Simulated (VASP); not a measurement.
These are PBE GGA, VASP's PBE PAW potentials (set 64) (plane waves; VASP) values and carry that method's errors.

VASP ran on this input.

File KPOINTS_OPT:
```
k-points along high-symmetry lines
20
Line-mode
Reciprocal
  0.000000   0.000000   0.000000 ! GAMMA
  0.500000   0.000000   0.000000 ! M

  0.500000   0.000000   0.000000 ! M
  0.333333   0.333333   0.000000 ! K

  0.333333   0.333333   0.000000 ! K
  0.000000   0.000000   0.000000 ! GAMMA
```

### POSCAR
```
CoGe
1
    3.6136130000     0.0000000000     0.0000000000
   -1.8068070000     3.1294810000     0.0000000000
    0.0000000000     0.0000000000    17.7774000000
Co Ge
2 2
Direct
  0.0000000000   0.0000000000   0.6062420000
  0.0000000000   0.0000000000   0.4645840000
  0.3333330000   0.6666670000   0.3937580000
  0.6666670000   0.3333330000   0.5354100000
```

**INCAR**
```
! general
SYSTEM =CoGe
PREC   =Accurate
ENCUT  =300
LREAL  =.False.
LASPH  =.True.

! electronic loop
EDIFF  =1E-6
NELM   =100
ALGO   =Normal
LMAXMIX=4

! smearing
ISMEAR =0
SIGMA  =0.136

! functional
GGA    =PE

! spin
ISPIN  =2
MAGMOM =2*3.0 2*0.0

! ions
ISIF   =2

! output
LWAVE  =.False.
LCHARG =.False.
LORBIT =11
```

### KPOINTS
```
Automatic mesh
0
Gamma
4 4 1
0 0 0
```

POTCAR, in this order: Co Ge_d (PBE.64 set). Program: vasp_std.

The cell holds a wide vacuum, so values per volume refer to the whole cell.

Question: Estimate the energy per atom (σ→0), cell moment, largest force, band gap (over mesh and band path).

Answer: 
```
Item                                                                  Result
----------------------------------  ----------------------------------------
energy per atom (σ→0)                                         -5.165 eV/atom
cell moment                                                          1.32 μB
band gap (over mesh and band path)  none (metal, semimetal or under 0.01 eV)
largest force                                                     1.142 eV/Å
```

The cell is a hypothetical CoGe sheet with vacuum, from a generated structure that wasn't relaxed. The moment belongs to a ferromagnetic start on a coarse 4×4×1 mesh and may change on a denser one; no other magnetic order was tried here.
